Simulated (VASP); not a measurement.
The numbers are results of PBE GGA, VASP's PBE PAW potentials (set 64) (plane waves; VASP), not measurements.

VASP ran on this input.

KPOINTS:
```
Automatic mesh
0
Gamma
14 14 2
0 0 0
```

**INCAR**
```
SYMPREC = 1E-4
IBRION = 2
NELMIN = 4
LASPH = .True.
GGA = PE   ! PBE
PREC = Normal
ISIF = 2   ! forces and stress, cell fixed
ALGO = Normal   ! blocked Davidson
EDIFFG = -0.03   ! ionic stop
LREAL = Auto   ! projection in real space or not
NELM = 100   ! most electronic steps
SIGMA = 0.1
ISMEAR = 1   ! Methfessel-Paxton
LWAVE = .True.
NSW = 0   ! most ionic steps
EDIFF = 1E-5
ENCUT = 400   ! plane-wave cut-off (eV)
SYSTEM = Al, (111) planes slid
LCHARG = .False.
```

File POSCAR:
```
Al, (111) planes slid
1
    2.8637820000     0.0000000000     0.0000000000
   -1.4318910000     2.4801080000     0.0000000000
    1.0739180000     0.6200270000    21.0444170000
Al
9
Direct
 -0.0000500000  -0.0000250000   0.0001000000
  0.6110610000   0.3055310000   0.1112110000
  0.2221720000   0.6110860000   0.2223220000
  0.8332830000   0.9166420000   0.3334330000
  0.4443940000   0.2221970000   0.4445440000
  0.0555060000   0.5277530000   0.5556560000
  0.6666170000   0.8333080000   0.6667670000
  0.2777280000   0.1388640000   0.7778780000
 -0.1111610000   0.4444190000   0.8889890000
```

POTCAR, in this order: Al (PBE.64 set). Program: vasp_std.

What VASP printed:

### OSZICAR
```
       N       E                     dE             d eps       ncg     rms          rms(c)
DAV:   1     0.277520013492E+02    0.27752E+02   -0.79005E+03  4104   0.926E+02
DAV:   2    -0.311136913557E+02   -0.58866E+02   -0.57032E+02  5356   0.126E+02
DAV:   3    -0.337016328262E+02   -0.25879E+01   -0.24634E+01  5500   0.228E+01
DAV:   4    -0.338090865682E+02   -0.10745E+00   -0.94933E-01  5308   0.318E+00
DAV:   5    -0.338160923532E+02   -0.70058E-02   -0.67590E-02  5402   0.444E-01    0.387E+00
DAV:   6    -0.336994521379E+02    0.11664E+00   -0.33485E-02  5642   0.873E-01    0.227E+00
DAV:   7    -0.336990527649E+02    0.39937E-03   -0.68479E-01  5430   0.346E+00    0.727E-01
DAV:   8    -0.336128364711E+02    0.86216E-01   -0.57416E-01  5054   0.312E+00    0.229E-01
DAV:   9    -0.336137085912E+02   -0.87212E-03   -0.21581E-02  5062   0.792E-01    0.241E-01
DAV:  10    -0.336134856556E+02    0.22294E-03   -0.20152E-03  5032   0.218E-01    0.102E-01
DAV:  11    -0.336134480538E+02    0.37602E-04   -0.51000E-04  4976   0.934E-02    0.346E-02
DAV:  12    -0.336134497439E+02   -0.16900E-05   -0.10157E-04  4690   0.453E-02    0.178E-02
DAV:  13    -0.336134524816E+02   -0.27377E-05   -0.24475E-05  2532   0.127E-02
   1 F= -.33613452E+02 E0= -.33613633E+02  d E =0.541037E-03
```

File OUTCAR:
```
------------------------ aborting loop because EDIFF is reached ----------------------------------------
  FORCE on cell =-STRESS in cart. coord.  units (eV):
  Direction    XX          YY          ZZ          XY          YZ          ZX
  --------------------------------------------------------------------------------------
  Total       -0.7311285     -0.2947217     -0.3119579     -0.3779393      0.2070036      0.3585407
  in kB       -7.8371259     -3.1591865     -3.3439447     -4.0512145      2.2189164      3.8432757
  external PRESSURE =      -4.7800857 kB  Pullay stress =       0.0000000 kB
  volume of cell :      149.47
      direct lattice vectors                 reciprocal lattice vectors
     2.863782000  0.000000000  0.000000000     0.349188590  0.201604124 -0.023759267
    -1.431891000  2.480108000  0.000000000     0.000000000  0.403208247 -0.011879635
     1.073918000  0.620027000 21.044417000     0.000000000  0.000000000  0.047518541
 POSITION                                       TOTAL-FORCE (eV/Angst)
 -----------------------------------------------------------------------------------
      1.43189      2.48011      0.00210         0.068070      0.039300      0.134827
      1.43189      0.82670      2.34037        -0.016357     -0.009444      0.042710
     -0.00000      1.65340      4.67864         0.005529      0.003192     -0.021667
      1.43189      2.48011      7.01690         0.001184      0.000684      0.009388
      1.43189      0.82670      9.35517        -0.000000     -0.000000      0.000000
      0.00000      1.65341     11.69346        -0.001184     -0.000684     -0.009388
      1.43189      2.48011     14.03172        -0.005529     -0.003192      0.021667
      1.43189      0.82670     16.36999         0.016357      0.009444     -0.042710
      2.86378      1.65340     18.70826        -0.068070     -0.039300     -0.134827
 -----------------------------------------------------------------------------------
    total drift:                                0.000008      0.000002     -0.000005
  FREE ENERGIE OF THE ION-ELECTRON SYSTEM (eV)
  ---------------------------------------------------
  free  energy   TOTEN  =       -33.6134524816 eV

  energy  without entropy=      -33.6139935189  energy(sigma->0) =      -33.61363283
```
(Selected blocks of OUTCAR.)

File OUTCAR:
```
 val. band max:        7.8923445512   @ k =   0.4286   0.1429   0.5000

 cond. band min:       7.9014961661   @ k =   0.3571   0.2143   0.5000


 Fermi energy:         7.9008561764

 k-point     1 :       0.0000    0.0000    0.0000
  band No.  band energies     occupation
      1      -3.1580      2.00000
      2      -2.8271      2.00000
      3      -2.8209      2.00000
      4      -1.8286      2.00000
      5      -1.8252      2.00000
      6      -0.1805      2.00000
      7      -0.1799      2.00000
      8       2.0935      2.00000
      9       2.0937      2.00000
     10       4.9781      2.00000
     11       4.9798      2.00000
     12       8.4231     -0.00000
     13       8.4267     -0.00000
     14      12.3877      0.00000
     15      12.3981      0.00000
     16      16.7316      0.00000
     17      16.7802      0.00000
     18      18.5733      0.00000

 k-point     2 :       0.0714   -0.0000   -0.0000
  band No.  band energies     occupation
      1      -3.0348      2.00000
      2      -2.7251      2.00000
      3      -2.6771      2.00000
      4      -1.7522      2.00000
      5      -1.6575      2.00000
      6      -0.1298      2.00000
      7       0.0106      2.00000
      8       2.1200      2.00000
      9       2.3041      2.00000
     10       4.9817      2.00000
     11       5.2077      2.00000
     12       8.4021     -0.00000
     13       8.6667     -0.00000
     14      12.3389      0.00000
     15      12.6284      0.00000
     16      16.3291      0.00000
     17      16.4880      0.00000
     18      16.7141      0.00000

 k-point     3 :       0.1429    0.0000    0.0000
  band No.  band energies     occupation
      1      -2.6660      2.00000
      2      -2.3808      2.00000
      3      -2.2855      2.00000
      4      -1.4339      2.00000
      5      -1.2450      2.00000
      6       0.1615      2.00000
      7       0.4415      2.00000
      8       2.3831      2.00000
      9       2.7494      2.00000
...
```

The cell is a supercell, built from Al (fcc). VASP warned that the highest band is occupied, so more bands are needed.
